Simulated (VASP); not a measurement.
Here is the system:

```
CELL_PARAMETERS angstrom
      4.10000     0.00000     0.00000
      0.00000     4.10000     0.00000
      0.00000     0.00000     4.10000
ATOMIC_POSITIONS crystal
  Sc 0.02927 0.01220 0.00000
  Al 0.00000 0.50000 0.50000
  Al 0.50000 0.00000 0.50000
  Al 0.50000 0.50000 0.00000
```

Method: PBE GGA, VASP's PBE PAW potentials (set 64) (plane waves; VASP). Run with 400 eV cut-off, 6×6×6 Γ-centred mesh, first-order Methfessel-Paxton smearing of 0.10 eV, potentials Sc_sv Al.

**Question.** The ions are relaxed. Give the cell that the relaxation ends in.

**Answer.** 
```
CELL_PARAMETERS angstrom
      4.10000     0.00000     0.00000
      0.00000     4.10000     0.00000
      0.00000     0.00000     4.10000
ATOMIC_POSITIONS crystal
  Sc 0.00733 0.00317 0.00000
  Al 0.00728 0.50299 0.50000
  Al 0.50733 0.00305 0.50000
  Al 0.50733 0.50299 0.00000
```
Space group Pm-3m (221), at a tolerance of 0.03 Å.

**Question.** How much energy does the relaxation gain?

**Answer.** The energy (σ→0) changes by -20.3 meV/atom, in 5 ionic steps.

The compound is Al3Sc in the L1_2 structure. In the starting cell atoms are displaced from their ideal sites. This run relaxes the ions in a fixed cell. Symmetry was kept, so distortions that lower it aren't found.
